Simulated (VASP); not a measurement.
# SbAs (F-43m) in VASP: single point with PBE

Aim: the single point of SbAs with PBE.

Everything below comes from runs of VASP 6.6.1. Logs are shortened: lines on timing, memory, paths and dates and some standing lists are left out, and cuts for length are marked.

### 1 The cell of the first run

Symmetry: F-43m, No. 216, cubic system. Conventional cell: a = 6.430 Å, b = 6.430 Å, c = 6.430 Å, α = 90.00°, β = 90.00°, γ = 90.00°. Within 3.7 Å of Sb (site symmetry -43m) lie 4 As at 2.78 Å. As (site symmetry -43m) has 4 Sb at 2.78 Å within 3.7 Å.

### 2 Single point, PBE (33.23 Å³/atom)

Contents of INCAR:

```
  PREC = Accurate
  ENCUT = 500
  EDIFF = 1E-6
  ISMEAR = -1
  SIGMA = 0.15
  LREAL = False
  LASPH = True
  NELM = 120
  ALGO = Normal
  ISIF = 2
  LWAVE = False
  LCHARG = True
  GGA = PE
  LELF = True
  LVHAR = True
  NBANDS = 12
  GGA_COMPAT = False
```

Contents of KPOINTS:

```
regular mesh
0
Gamma
  12 12 12
```

Contents of POSCAR:

```
SbAs
1.0
    0.0000000000      3.2150000000      3.2150000000
    3.2150000000      0.0000000000      3.2150000000
    3.2150000000      3.2150000000      0.0000000000
Sb As
1 1
Direct
    0.0000000000      0.0000000000      0.0000000000
    0.2500000000      0.2500000000      0.2500000000
```

Potentials or basis: VASP PAW PBE potentials, release 64 (Sb, As).

Started as:

```
$ cat potpaw_PBE.64/Sb/POTCAR potpaw_PBE.64/As/POTCAR > POTCAR
$ mpirun -np 1 vasp_std > vasp.out
```

OUTCAR:

```text
PREC = Accurate
   ENCUT = 500
   EDIFF = 1E-6
   ISMEAR = -1
   LREAL = False
   LASPH = True
   NELM = 120
   ISIF = 2
   GGA = PE

 ion  position               nearest neighbor table
   1  0.000  0.000  0.000-   2 2.78   2 2.78   2 2.78   2 2.78
   2  0.250  0.250  0.250-   1 2.78   1 2.78   1 2.78   1 2.78

  LATTYP: Found a face centered cubic cell.
 ALAT       =     6.4300000000

  Lattice vectors:

 A1 = (   0.0000000000,   3.2150000000,   3.2150000000)
 A2 = (   3.2150000000,   0.0000000000,   3.2150000000)
 A3 = (   3.2150000000,   3.2150000000,   0.0000000000)

Analysis of symmetry for initial positions (statically):
=====================================================================
 Subroutine PRICEL returns:
 Original cell was already a primitive cell.

 Routine SETGRP: Setting up the symmetry group for a
 face centered cubic supercell.

 Subroutine GETGRP returns: Found 24 space group operations
 (whereof 24 operations were pure point group operations)
 out of a pool of 48 trial point group operations.

The static configuration has the point symmetry T_d .

Analysis of symmetry for dynamics (positions and initial velocities):
=====================================================================
 Subroutine PRICEL returns:
 Original cell was already a primitive cell.

 Routine SETGRP: Setting up the symmetry group for a
 face centered cubic supercell.

 Subroutine GETGRP returns: Found 24 space group operations
 (whereof 24 operations were pure point group operations)
 out of a pool of 48 trial point group operations.

The dynamic configuration has the point symmetry T_d .

 Subroutine INISYM returns: Found 24 space group operations
 (whereof 24 operations are pure point group operations),
 and found     1 'primitive' translations

----------------------------------------------------------------------------------------

                                     Primitive cell

  volume of cell :      66.4619

  direct lattice vectors                    reciprocal lattice vectors
     0.000000000  3.215000000  3.215000000    -0.155520995  0.155520995  0.155520995
     3.215000000  0.000000000  3.215000000     0.155520995 -0.155520995  0.155520995
     3.215000000  3.215000000  0.000000000     0.155520995  0.155520995 -0.155520995

  length of vectors
     4.546696603  4.546696603  4.546696603     0.269370266  0.269370266  0.269370266

  position of ions in fractional coordinates (direct lattice)
     0.000000000  0.000000000  0.000000000
     0.250000000  0.250000000  0.250000000

  ion indices of the primitive-cell ions
   primitive index   ion index
                 1           1
                 2           2

----------------------------------------------------------------------------------------

 KPOINTS: regular mesh

Automatic generation of k-mesh.
 Grid dimensions read from file:
 generate k-points for:   12   12   12

 Generating k-lattice:

  Cartesian coordinates                     Fractional coordinates (reciprocal lattice)
    -0.012960083  0.012960083  0.012960083     0.083333333  0.000000000  0.000000000
     0.012960083 -0.012960083  0.012960083     0.000000000  0.083333333  0.000000000
     0.012960083  0.012960083 -0.012960083     0.000000000  0.000000000  0.083333333

  Length of vectors
     0.022447522  0.022447522  0.022447522

  Shift w.r.t. Gamma in fractional coordinates (k-lattice)
     0.000000000  0.000000000  0.000000000

 Subroutine IBZKPT returns following result:
 ===========================================

 Found     72 irreducible k-points:

 Following reciprocal coordinates:
            Coordinates               Weight
  0.000000  0.000000  0.000000      1.000000
  0.083333  0.000000  0.000000      8.000000
  0.166667  0.000000  0.000000      8.000000
  0.250000  0.000000  0.000000      8.000000
  0.333333  0.000000  0.000000      8.000000
  0.416667  0.000000  0.000000      8.000000
[... 16 lines left out ...]
  0.500000  0.166667  0.000000     24.000000
 -0.416667  0.166667  0.000000     24.000000
 [... further k-points ...]
   k-points           NKPTS =     72   k-points in BZ     NKDIM =     72   number of bands    NBANDS=     12
   number of dos      NEDOS =    301   number of ions     NIONS =      2
   total plane-waves  NPLWV =  46656
   dimension x,y,z NGX =    36 NGY =   36 NGZ =   36
   dimension x,y,z NGXF=    72 NGYF=   72 NGZF=   72
   ions per type =               1   1
   NGX,Y,Z   is equivalent  to a cutoff of  13.16, 13.16, 13.16 a.u.
   NGXF,Y,Z  is equivalent  to a cutoff of  26.33, 26.33, 26.33 a.u.
 SYSTEM =  unknown system
   PREC   = accura    normal or accurate (medium, high low for compatibility)
   ISTART =      0    job   : 0-new  1-cont  2-samecut
   ICHARG =      2    charge: 1-file 2-atom 10-const
   ISPIN  =      1    spin polarized calculation?
   LNONCOLLINEAR =      F non collinear calculations
   LSORBIT =      F    spin-orbit coupling
   LASPH  =      T    aspherical Exc in radial PAW
   ENCUT  =  500.0 eV  36.75 Ry    6.06 a.u.   8.29  8.29  8.29*2*pi/ulx,y,z
   NELM   =    120;   NELMIN=  2; NELMDL= -5     # of ELM steps
   EDIFF  = 0.1E-05   stopping-criterion for ELM
   LREAL  =      F    real-space projection
   EDIFFG = 0.1E-04   stopping-criterion for IOM
   NSW    =      0    number of steps for IOM
   IBRION =     -1    ionic relax: 0-MD 1-quasi-New 2-CG
   NFREE  =      0    steps in history (QN), initial steepest desc. (CG)
   ISIF   =      2    stress and relaxation
   ISYM   =      2    0-nonsym 1-usesym 2-fastsym
   POTIM  = 0.5000    time-step for ionic-motion
   TEBEG  =    0.0;   TEEND  =   0.0 temperature during run
   PSTRESS=    0.0 pullay stress
   NELECT =      10.0000    total number of electrons
   NUPDOWN=      -1.0000    fix difference up-down
   EMIN   =  10.00;   EMAX   =-10.00  energy-range for DOS
   EFERMI =   0.00;   METHOD = LEGACY
   ISMEAR =    -1;   SIGMA  =   0.15  broadening in eV -4-tet -1-fermi 0-gaus
   EFERMI_NEDOS =   21; number of points for ismear=-14 and -15
   IALGO  =     38    algorithm
   IMIX   =      4    mixing-type and parameters
     AMIX     =   0.40;   BMIX     =  1.00
     AMIX_MAG =   1.60;   BMIX_MAG =  1.00
  volume/ion in A,a.u.               =      33.23       224.25
  Fermi-wavevector in a.u.,A,eV,Ry     =   0.870731  1.645442 10.315556  0.758172
  Thomas-Fermi vector in A             =   1.989738
   LORBIT       =      0    0 simple, 1 ext, 2 COOP (PROOUT), +10 PAW based schemes
   GGA     = PE    functional components
   LHFCALC =     F    Hartree Fock is set to
   AEXX    =    0.0000 exact exchange contribution
   IVDW    =     0    specifies the selected vdW correction
   LEPSILON=     F    determine dielectric tensor
   LRPA    =     F    only Hartree local field effects (RPA)
 non-spin polarized calculation
  energy-cutoff  :      500.00
  volume of cell :       66.46
 maximum number of plane-waves:      1713
 NGX is ok and might be reduce to    36
   NGX = 17   NGY = 17   NGZ = 17

 number of electron      10.0000001 magnetization

 Free energy of the ion-electron system (eV)
  ---------------------------------------------------
  ext. energy  EPLUGINS =         0.00000000
  ---------------------------------------------------
  free energy    TOTEN  =        -8.25052208 eV

  energy without entropy =       -8.17360020  energy(sigma->0) =       -8.21206114

 E-fermi :   4.1195     XC(G=0):  -8.4524

 val. band max:        4.1085055822   @ k =   0.1667   0.1667   0.0000
 cond. band min:       4.1196390613   @ k =   0.3333   0.2500   0.0833
 fundamental gap:      0.0111334790
 Fermi energy:         4.1194566966

 k-point     1 :       0.0000    0.0000    0.0000
  band No.  band energies     occupation
      1      -8.8144      2.00000
      2      -1.3621      2.00000
      3       2.0629      2.00000
      4       2.0629      2.00000
      5       2.0629      2.00000
      6       4.7162      0.03674
      7       4.7162      0.03674
      8       4.7162      0.03674
      9       8.5289      0.00000
     10      11.1932      0.00000
     11      11.1932      0.00000
     12      12.5551      0.00000

 k-point     2 :       0.0833    0.0000    0.0000
  band No.  band energies     occupation
      1      -8.7597      2.00000
      2      -1.6336      2.00000
      3       1.9759      2.00000
      4       1.9759      2.00000
      5       2.1086      2.00000
      6       4.8393      0.01634
      7       4.8428      0.01597
      8       4.8428      0.01597
      9       8.8250      0.00000
     10      10.8911      0.00000
     11      10.8911      0.00000
     12      12.2980      0.00000

 k-point     3 :       0.1667    0.0000    0.0000
  band No.  band energies     occupation
      1      -8.5997      2.00000
      2      -2.2857      2.00000
      3       1.7715      2.00000
      4       1.7715      2.00000
      5       2.0988      2.00000
      6       5.1437      0.00216
      7       5.1437      0.00216
      8       5.3002      0.00076
      9       9.5139      0.00000
     10      10.5297      0.00000
     11      10.5297      0.00000
     12      11.9426      0.00000
[... 286 lines left out ...]
 k-point    23 :       0.5000    0.1667    0.0000
  band No.  band energies     occupation
      1      -7.4980      2.00000
      2      -4.7148      2.00000
      3       0.0975      2.00000
      4       0.8755      2.00000
      5       3.0524      1.99837
      6       5.5430      0.00015
      7       6.5620      0.00000
      8       7.5874      0.00000
      9      10.3638      0.00000
     10      11.1925      0.00000
     11      12.0410      0.00000
     12      12.3110      0.00000

 k-point    24 :      -0.4167    0.1667    0.0000
  band No.  band energies     occupation
      1      -7.4591      2.00000
      2      -4.7761      2.00000
      3      -0.0077      2.00000
      4       0.9778      2.00000
      5       2.9970      1.99888
      6       5.7888      0.00003
      7       6.3913      0.00000
      8       7.8229      0.00000
      9      10.0716      0.00000
     10      11.1224      0.00000
     11      11.4862      0.00000
     12      12.7201      0.00000

 [... further k-points ...]
[... 5 lines left out ...]
  --------------------------------------------------------------------------------------
  -------------------------------------------------------------------------------------
  Total        0.9109864      0.9109864      0.9109864     -0.0000000      0.0000000     -0.0000000
  in kB       21.9608699     21.9608699     21.9608699     -0.0000000      0.0000000     -0.0000000
  external PRESSURE =      21.9608699 kB  Pullay stress =       0.0000000 kB

 VOLUME and BASIS-vectors are now :
 -----------------------------------------------------------------------------
  energy-cutoff  :      500.00
  volume of cell :       66.46
      direct lattice vectors                 reciprocal lattice vectors
     0.000000000  3.215000000  3.215000000    -0.155520995  0.155520995  0.155520995
     3.215000000  0.000000000  3.215000000     0.155520995 -0.155520995  0.155520995
     3.215000000  3.215000000  0.000000000     0.155520995  0.155520995 -0.155520995

 POSITION                                       TOTAL-FORCE (eV/Angst)
 -----------------------------------------------------------------------------------
      0.00000      0.00000      0.00000         0.000000      0.000000      0.000000
      1.60750      1.60750      1.60750        -0.000000     -0.000000     -0.000000
 -----------------------------------------------------------------------------------
    total drift:                               -0.000000     -0.000000      0.000000

  FREE ENERGIE OF THE ION-ELECTRON SYSTEM (eV)
  ---------------------------------------------------
  free  energy   TOTEN  =        -8.2505220790 eV

  energy  without entropy=       -8.1736001997  energy(sigma->0) =       -8.21206114
```

Run time: 85 s. Hardware: 1 thread of Intel Xeon 8481C, shared host; peak memory 0.24 GiB.

Results:

| Property | Result |
| --- | --- |
| Free energy | -8.2505 eV |
| Pressure | 2.2 GPa |
| Band gap on the k mesh | zero (bands 5 and 6 overlap by 1.38 eV) |

Caveat: spin-orbit coupling is left out, which moves the levels of the heavy elements.
